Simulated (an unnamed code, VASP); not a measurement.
# Cross-check of InP between VASP and the unnamed code

One calculation is typed for both programs; each brings its own data sets and cutoff. How far apart do they land? The cell comes out of the VASP series on this material, whose earlier steps may have relaxed, scaled or displaced it; both programs get it as it stands.

Main program and level: unnamed code; plane waves, with VASP 6.6.1 beside it; relaxation of cell and atoms at LDA and single point at HSE06.

## (1) The starting structure

The structure is cubic, space group F-43m (No. 216). Conventional cell: a = 5.829 Å, b = 5.829 Å, c = 5.829 Å, α = 90.00°, β = 90.00°, γ = 90.00°. Nearest to In lie 4 P at 2.52 Å. Nearest to P lie 4 In at 2.52 Å. Farther neighbours are not listed.

Structure file:

```xyz
2
Lattice="0.0000 2.9143 2.9143 2.9143 0.0000 2.9143 2.9143 2.9143 0.0000" Properties=species:S:1:pos:R:3 pbc="T T T"
In    0.0000    0.0000    0.0000
P     1.4572    1.4572    1.4572
```

## (2) VASP: relaxation of cell and atoms, LDA

The relaxed volume is the usual yardstick between codes: its relative difference is about their pressure difference at one cell divided by the bulk modulus.

Lines of VASP's logs that name or quote its potential files are left out.

Input file INCAR:

```
SYSTEM = InP
PREC = Accurate
ENCUT = 450
EDIFF = 1E-07
NELM = 120
ISMEAR = 0
SIGMA = 0.02
LREAL = .FALSE.
ALGO = Normal
GGA = CA
NBANDS = 15
LASPH = .TRUE.
LORBIT = 11
LWAVE = .FALSE.
LCHARG = .FALSE.
KPAR = 16
IBRION = 2
NSW = 40
ISIF = 3
EDIFFG = -0.005
POTIM = 0.4
```

Input file POSCAR:

```
InP
1.0
    0.0000000000      2.9143007957      2.9143007957
    2.9143007957      0.0000000000      2.9143007957
    2.9143007957      2.9143007957      0.0000000000
In P
1 1
Direct
    0.0000000000      0.0000000000      0.0000000000
    0.2500000000      0.2500000000      0.2500000000
```

Input file KPOINTS:

```
Automatic mesh
0
Gamma
9 9 9
0 0 0
```

The projector-augmented-wave data sets are In_d and P (LDA family, release 64).

Launch:

```
$ mpirun -np 16 vasp_std
```

Numbers of over 12 decimals in the logs are rounded to 6 here.

The program printed:

```text
[banner, memory and clock lines left out]
running   16 mpi-ranks, on    1 nodes
 distrk:  each k-point on    1 cores,   16 groups
 distr:  one band on    1 cores,    1 groups

 POSCAR found type information on POSCAR InP
 POSCAR found :  2 types and       2 ions
|                                                                             |
|           W    W    AA    RRRRR   N    N  II  N    N   GGGG   !!!           |
|           W    W   A  A   R    R  NN   N  II  NN   N  G    G  !!!           |
|           W    W  A    A  R    R  N N  N  II  N N  N  G       !!!           |
|           W WW W  AAAAAA  RRRRR   N  N N  II  N  N N  G  GGG   !            |
|           WW  WW  A    A  R   R   N   NN  II  N   NN  G    G                |
|           W    W  A    A  R    R  N    N  II  N    N   GGGG   !!!           |
|                                                                             |
|     For optimal performance we recommend to set                             |
|       NCORE = 2 up to number-of-cores-per-socket                            |
|     NCORE specifies how many cores store one orbital (NPAR=cpu/NCORE).      |
|     This setting can greatly improve the performance of VASP for DFT.       |
|     The default, NCORE=1 might be grossly inefficient on modern             |
|     multi-core architectures or massively parallel machines. Do your        |
|     Unfortunately you need to use the default for GW and RPA                |
|     calculations (for HF NCORE is supported but not extensively tested      |
|     yet).                                                                   |
|                                                                             |

 LDA part: xc-table for (Slater(with rela. corr.)+CA(PZ))
 , standard interpolation
 POSCAR, INCAR and KPOINTS ok, starting setup
 FFT: planning ... GRIDC
 FFT: planning ... GRID_SOFT
 FFT: planning ... GRID
 WAVECAR not read
 entering main loop
       N       E                     dE             d eps       ncg     rms          rms(c)
DAV:   1     0.105700730418E+03    0.10570E+03   -0.77610E+03  1050   0.123E+03
DAV:   2    -0.282393452330E+01   -0.10852E+03   -0.10462E+03  1134   0.290E+02
DAV:   3    -0.992338063219E+01   -0.70994E+01   -0.70669E+01  1421   0.768E+01
DAV:   4    -0.101084350261E+02   -0.18505E+00   -0.18500E+00  1282   0.134E+01
DAV:   5    -0.101168318214E+02   -0.83968E-02   -0.83966E-02  1589   0.246E+00    0.597E+00
DAV:   6    -0.972212138028E+01    0.39471E+00   -0.61020E-01  1646   0.136E+01    0.357E+00
DAV:   7    -0.967918387249E+01    0.42938E-01   -0.15400E-01  1503   0.333E+00    0.119E+00
DAV:   8    -0.967395262027E+01    0.52313E-02   -0.13960E-02  1446   0.145E+00    0.398E-01
DAV:   9    -0.967370757380E+01    0.24505E-03   -0.11030E-03  1407   0.402E-01    0.181E-01
DAV:  10    -0.967373894393E+01   -0.31370E-04   -0.15607E-04  1715   0.152E-01    0.113E-01
DAV:  11    -0.967374252881E+01   -0.35849E-05   -0.30430E-05  1617   0.873E-02    0.675E-02
DAV:  12    -0.967374019587E+01    0.23329E-05   -0.51618E-06  1337   0.205E-02    0.122E-02
DAV:  13    -0.967374017367E+01    0.22197E-07   -0.42627E-07  1302   0.357E-03
   1 F= -.96737402E+01 E0= -.96737402E+01  d E =-.967374E+01
 curvature:   0.00 expect dE= 0.000E+00 dE for cont linesearch  0.000E+00
 trial: gam= 0.00000 g(F)=  0.245E-47 g(S)=  0.105E-05 ort = 0.000E+00 (trialstep = 0.100E+01)
 search vector abs. value=  0.105E-05
 reached required accuracy - stopping structural energy minimisation
```

Hardware: 16 MPI ranks of AMD EPYC 7R43 (Zen 3), shared host.

Parts of OUTCAR (step 2):

```text
ion  position               nearest neighbor table
   1  0.000  0.000  0.000-   2 2.52   2 2.52   2 2.52   2 2.52
   2  0.250  0.250  0.250-   1 2.52   1 2.52   1 2.52   1 2.52

  LATTYP: Found a face centered cubic cell.
 ALAT       =     5.8286015914

 Subroutine GETGRP returns: Found 24 space group operations
 (whereof 24 operations were pure point group operations)

The static configuration has the point symmetry T_d .

 Found     35 irreducible k-points:

   k-points           NKPTS =     35   k-points in BZ     NKDIM =     35   number of bands    NBANDS=     15

   dimension x,y,z NGX =    30 NGY =   30 NGZ =   30
   dimension x,y,z NGXF=    60 NGYF=   60 NGZF=   60

   ENCUT  =  450.0 eV  33.07 Ry    5.75 a.u.   7.13  7.13  7.13*2*pi/ulx,y,z

   NELECT =      18.0000    total number of electrons

 k-points in reciprocal lattice and weights: Automatic mesh
   0.00000000  0.00000000  0.00000000       0.001
   0.11111111  0.00000000  0.00000000       0.011
   0.22222222  0.00000000  0.00000000       0.011
   0.33333333  0.00000000  0.00000000       0.011
   0.44444444  0.00000000  0.00000000       0.011
   0.11111111  0.11111111  0.00000000       0.008
   0.22222222  0.11111111  0.00000000       0.033
   0.33333333  0.11111111  0.00000000       0.033
   0.44444444  0.11111111  0.00000000       0.033
[...]
-0.33333333  0.44444444  0.11111111       0.033
  -0.33333333  0.44444444  0.22222222       0.033

 average (electrostatic) potential at core
       1 -95.0712       2 -83.8425

 E-fermi :   5.2894

 k-point     1 :       0.0000    0.0000    0.0000
  band No.  band energies     occupation
    ...
      5      -8.8653      2.00000
      6      -6.4671      2.00000
      7       5.1940      2.00000
      8       5.1940      2.00000
      9       5.1940      2.00000
     10       5.7950      0.00000
     11       9.1569      0.00000
     12       9.1569      0.00000
     13       9.1569      0.00000
     14      13.5574      0.00000
    ...

 k-point     2 :       0.1111    0.0000    0.0000
  band No.  band energies     occupation
    ...
      5      -8.8653      2.00000
      6      -6.3206      2.00000
      7       3.8103      2.00000
      8       5.0345      2.00000
      9       5.0345      2.00000
     10       6.6823      0.00000
     11       9.2600      0.00000
     12       9.3914      0.00000
     13       9.3914      0.00000
     14      14.0614      0.00000
    ...

 k-point     3 :       0.2222    0.0000    0.0000
  band No.  band energies     occupation
    ...
      5      -8.8636      2.00000
      6      -5.9036      2.00000
      7       2.0690      2.00000
      8       4.6954      2.00000
      9       4.6954      2.00000
     10       6.9023      0.00000
     11       9.8095      0.00000
     12       9.8095      0.00000
     13      10.0981      0.00000
     14      13.6872      0.00000
    ...

  Total       -0.0042519     -0.0042519     -0.0042519      0.0000000      0.0000000      0.0000000
  in kB       -0.1376135     -0.1376135     -0.1376135      0.0000000      0.0000000      0.0000000
  external PRESSURE =      -0.1376135 kB  Pullay stress =       0.0000000 kB

  energy-cutoff  :      450.00
  volume of cell :       49.50
      direct lattice vectors                 reciprocal lattice vectors
     0.000000000  2.914300796  2.914300796    -0.171567740  0.171567740  0.171567740
     2.914300796  0.000000000  2.914300796     0.171567740 -0.171567740  0.171567740
     2.914300796  2.914300796  0.000000000     0.171567740  0.171567740 -0.171567740

 POSITION                                       TOTAL-FORCE (eV/Angst)
 -----------------------------------------------------------------------------------
      0.00000      0.00000      0.00000        -0.000000     -0.000000     -0.000000
      1.45715      1.45715      1.45715         0.000000      0.000000      0.000000
 -----------------------------------------------------------------------------------
    total drift:                               -0.000000     -0.000000     -0.000000

  FREE ENERGIE OF THE ION-ELECTRON SYSTEM (eV)
  ---------------------------------------------------
  free  energy   TOTEN  =        -9.6737401737 eV

  energy  without entropy=       -9.6737401737  energy(sigma->0) =       -9.67374017

 reached required accuracy - stopping structural energy minimisation

 total charge
# of ion       s       p       d       tot
------------------------------------------
    1        0.846   0.802   9.899  11.546
    2        1.034   1.493   0.000   2.527
--------------------------------------------------
tot          1.880   2.294   9.899  14.073

[... 3 further parts left out ...]
```

CONTCAR:

```
InP
   1.00000000000000
     0.0000000000000000    2.9143007957000000    2.9143007957000000
     2.9143007957000000    0.0000000000000000    2.9143007957000000
     2.9143007957000000    2.9143007957000000    0.0000000000000000
  In              P
     1     1
Direct
     0.0000000000000000    0.0000000000000000    0.0000000000000000
     0.2500000000000000    0.2500000000000000    0.2500000000000000
```

## (3) the unnamed code: relaxation of cell and atoms, LDA

The unnamed code runs on its default PAW (the set named soft_2) files.

The same cell, functional (in two slightly different forms), mesh and smearing now go to the unnamed code, which takes its cutoff from its data sets.

Input file input.yaml:

```yaml
crystal:
  lattice:
    - [0.0, 2.9143007957, 2.9143007957]
    - [2.9143007957, 0.0, 2.9143007957]
    - [2.9143007957, 2.9143007957, 0.0]
  atoms:
    - { symbol: In, position: [0.0, 0.0, 0.0] }
    - { symbol: P, position: [0.25, 0.25, 0.25] }
hamiltonian:
  xc: lda
  pseudopotentials: { kind: paw }
kpoints:
  mp_grid: { grid: [9, 9, 9] }
scf:
  occupations: { method: gaussian, width: 0.02 }
relax:
  f_tol: 0.01
  max_steps: 60
  cell: { stress_tol: 0.05 }
output:
  forces: true
  stress: true
  write_density: true
  write_potential: true
  elf: true
  volumetric_format: npy
```

Launch:

```
$ dft run input.yaml --threads 4 --pin off --max-ram 9216MiB --backend cpu --events-out ev --progress --plain --runs-dir out
```

The program printed:

```text
Engine: dft, aarch64-unknown-linux-gnu
Pseudopotentials: kind: paw
Pseudopotential: In, paw, valence charge 13, recommended cutoff 420 eV (normal), In.paw
Pseudopotential: P, paw, valence charge 5, recommended cutoff 420 eV (normal), P.paw
Functional definition: SPW92
  exchange = slater_x
  correlation = pw_c
Crystal: 2 atoms, lattice volume = 49.503 Å³
Basis set: ecut = 420 eV, 941 PW (Γ)
Bands: 13, of which v1, the nominal top of the filled ones, is band 9 counted from 1 (8 counted from 0)
Symmetry: 24 space group operations
Space group: F-43m (ITA 216), of the structure as read, at distance tolerance 3.7e-5 Å
k-points: 35 of 729 (time reversal used)
Non-local potential: In, projectors of the file, l = 0: 2, l = 1: 2, l = 2: 2, l = 3: 2
Non-local potential: P, projectors of the file, l = 0: 2, l = 1: 2, l = 2: 2
PAW form: soft (Blöchl's): semilocal exchange-correlation on the pseudo side does not see the compensation charge
PAW frozen core: In, regenerated for the run's functional, and the local potential with it (the file was generated under x = pbe(κ = 0.804, μ = 0.219515), c = pbe(β = 0.066725))
PAW frozen core: P, regenerated for the run's functional, and the local potential with it (the file was generated under x = pbe(κ = 0.804, μ = 0.219515), c = pbe(β = 0.066725))
PAW one-centre angular grid: In, 590 points (default); XC on 64 Gauss nodes
PAW one-centre angular grid: P, 110 points (default); XC on 64 Gauss nodes
Initial density: superposition of atomic densities (neutral atoms: chi_scale 0, normalization atom), corrected by the library's trained network
Initial wavefunctions: pseudopotential atomic-orbital guess
Functional: x = slater, c = lda
SCF iter   1: F=—  HF=-6183.564538 eV  |F-HF|=—  |Δ(HF+E_count)|=         —  Δρ=8.20e-3  dr2=3.50e-2  ethr=1.77e-3  ⟨swp⟩=6.4  Hψ=3135  notcnv=0
preconditioner: auto → none  [insulator: Δε(μ)=0.511 eV  Ē_g=14.648 eV  σ=0.020 eV  W_gap=1.00  n_scr=14 (ndim 8)  ℏωp=22.4 eV  f_vac=0.018  D(μ)=0.00/eV (n_scr^D=0)  ε∞_Penn≈3.3]
SCF iter   2: F=—  HF=-6183.552620 eV  |F-HF|=—  |Δ(HF+E_count)|=   1.19e-2  Δρ=2.76e-3  dr2=2.13e-3  ethr=1.94e-4  ⟨swp⟩=3.3  Hψ=1034  notcnv=0
SCF iter   3: F=—  HF=-6183.552092 eV  |F-HF|=—  |Δ(HF+E_count)|=   5.28e-4  Δρ=8.46e-4  dr2=3.71e-4  ethr=1.18e-5  ⟨swp⟩=2.1  Hψ=910  notcnv=0
SCF iter   4: F=—  HF=-6183.551999 eV  |F-HF|=—  |Δ(HF+E_count)|=   9.31e-5  Δρ=2.84e-4  dr2=2.39e-5  ethr=2.06e-6  ⟨swp⟩=3.0  Hψ=810  notcnv=0
SCF iter   5: F=—  HF=-6183.551992 eV  |F-HF|=—  |Δ(HF+E_count)|=   6.89e-6  Δρ=2.02e-5  dr2=2.02e-7  ethr=1.33e-7  ⟨swp⟩=2.2  Hψ=595  notcnv=0
SCF iter   6: F=-6183.551992 eV  HF=-6183.551992 eV  |F-HF|=4.10e-9  |Δ(HF+E_count)|=   1.69e-8  Δρ=3.74e-6  dr2=6.02e-9  ethr=5.56e-10  ⟨swp⟩=9.3  Hψ=2706  notcnv=0
SCF 1 converged in 6 iterations: F = -6183.551992 eV  dr2 = 6.02e-9
  greatest PAW one-centre occupation: 0.982 electrons in one spin orbital (limit 2), on the In atom at site 0 (counted from 0), in its partial waves of l = 2
relax step   1: F+E_penalty+E_count = -6183.55199161 eV  Δ(F+E_penalty+E_count) = +0.000e0 eV  max|allowed force component| = 2.498e-16 eV/Å  Δτ_max = 0.0000 Å  P = -0.067 GPa  Ω = 49.503 Å³  (6 SCF iters, dr2 threshold 1.00e-7 eV, accepted)
[...]
relax step   2: F+E_penalty+E_count = -6183.55201352 eV  Δ(F+E_penalty+E_count) = -2.191e-5 eV  max|allowed force component| = 6.939e-17 eV/Å  Δτ_max = 0.0000 Å  P = +0.009 GPa  Ω = 49.451 Å³  energy of the carried Pulay correction = +1.241e-5 eV  (4 SCF iters, dr2 threshold 1.12e-8 eV, accepted)
[...]
relax step   3: F+E_penalty+E_count = -6183.55200747 eV  Δ(F+E_penalty+E_count) = +6.046e-6 eV  max|allowed force component| = 5.089e-17 eV/Å  Δτ_max = 0.0000 Å  P = +0.009 GPa  Ω = 49.451 Å³  stress off target by 8.64e-3 GPa  SCF on the basis re-selected at this cell (its energy is not comparable with the rows above)  (5 SCF iters)
basis re-selected at this cell: Δ(F+E_penalty+E_count) = +6.046e-6 eV, ΔP = -0.000 GPa vs the last step (what re-selecting the basis moved, of the pressure what is left beyond the Pulay correction that the steps carried, after the strain that the cell walked since its last selection, with what the two solves' SCF thresholds leave and, on support functions, any second-order correction that the steps lacked; it is no m [...]
SCF converged after 5 iterations
Free energy (F): -6183.552007 eV
Harris-Foulkes:  -6183.552007 eV  (|F-HF|=6.37e-12)
Internal energy: -6183.552007 eV  (E = F + TS)
E sigma→0 (E₀):  -6183.552007 eV
Fermi energy:    7.258704 eV
--- Per-component energies (eV) ---
  E_band       = -53.654182
  E_kinetic    = 314.948226
  E_local      = -1392.085547  (includes V_loc(G=0)·N_el)
  E_nonlocal   = 405.766430
  E_hartree    = 546.313167
  E_xc         = -274.601720
  E_vxc        = -161.885665  (∫ρ·V_xc dr)
  E_paw        = -4556.366549  (= ΣΔE_a)
  E_vpaw       = -313.024060  (= ΣTr[D̂ρ^β])
  E_aug_tail   = 0.000029  (compensation charges beyond the density's cutoff)
  E_ewald      = -1227.927932
  E_core_change = 0.401888  (= ΣΔE_core)
  E_smearing   = -0.000000  (= −TS)
  E_closure    = 0.000000  (closes the sum)
  Σ components = -6183.552007   (vs F -6183.552007, Δ=0.00e0)
--- Forces (eV/Å), atoms counted from 1 ---
  atom   1  In     0.00000000    -0.00000000    -0.00000000
  atom   2  P     -0.00000000    -0.00000000     0.00000000
  max |Σ_I F_I| component: 8.33e-17 eV/Å
--- Stress (GPa, compression-positive) ---
        0.008640      -0.000000      -0.000000
       -0.000000       0.008640       0.000000
        0.000000       0.000000       0.008640
  P = ⅓ Tr σ = 0.0086 GPa (0.086 kbar)
--- Band table (eV; the first three rows and the last of 35) ---
  k-point 0: bands = [... 5 lower, -4.7119, 6.9693, 6.9693, 6.9693, 7.5473, 10.9264, 10.9264, 10.9264]
  k-point 1: bands = [... 5 lower, -4.5651, 5.5761, 6.8095, 6.8095, 8.4429, 11.0297, 11.1608, 11.1608]
  k-point 2: bands = [... 5 lower, -4.1472, 3.8328, 6.4698, 6.4698, 8.6624, 11.5789, 11.5789, 11.8693]
  k-point 34: bands = [... 5 lower, -2.2011, 1.2278, 3.7232, 4.2693, 10.9313, 11.1749, 12.2092, 13.7468]
--- Relaxed structure (2 steps of the walk, 2 accepted, 1 SCFs on fresh bases) ---
  F+E_penalty+E_count = -6183.55200747 eV   max|allowed force component| = 5.089e-17 eV/Å   (the final SCF, on the basis selected at the relaxed cell)
  cell:  # Å, volume = 49.4507 Å³
    - [0, 2.913270, 2.913270]
    - [2.913270, 0, 2.913270]
    - [2.913270, 2.913270, 0]
  atoms:
    - { symbol: In, position: [0, 0, 0] }
    - { symbol: P, position: [0.25, 0.25, 0.25] }
```

It took 2.2 s on 4 threads of Arm Neoverse V1, shared host; peak memory 0.35 GiB; 7.6 s of CPU time.

## (4) Differences

Known differences besides the PAW data sets themselves: the two LDA forms differ slightly; both relaxations stop at a tolerance, which leaves soft axes loose, and VASP keeps its plane-wave basis; the cutoff is 420 eV in the unnamed code and 450 eV in VASP; the unnamed code makes its cores anew for this functional, VASP keeps those of its LDA data sets; the unnamed code adds a Pulay correction to the stress that steers its cell, VASP none. Total energies have different zeros and are not compared.

Both answers:

```csv
quantity,unnamed code,VASP,difference
volume (Å³),49.45,49.50,-0.11 %
"edge a after relaxation, in the typed setting (Å)",4.120,4.121,-0.03 %
```

The walks stopped with 0.01 GPa left in the unnamed code and -0.01 GPa in VASP; each walk ends within a tolerance, so the volume difference is uncertain by about these residues over the bulk modulus, most in soft cells.

(Part 1 of 2 ends here.)

[Lines on the potential files, build, host, timing and source positions are cut from VASP's logs without a mark.]

[Logs are printed without paths, hosts, clocks, repeated set-up lines and the standing remarks that a program may print on its own settings, such as how far it seeks lower states.]

[Hosts, paths, dates, database ids (printed as entryN), source tags and the programs' standing remarks are cut or masked in the printed files.]
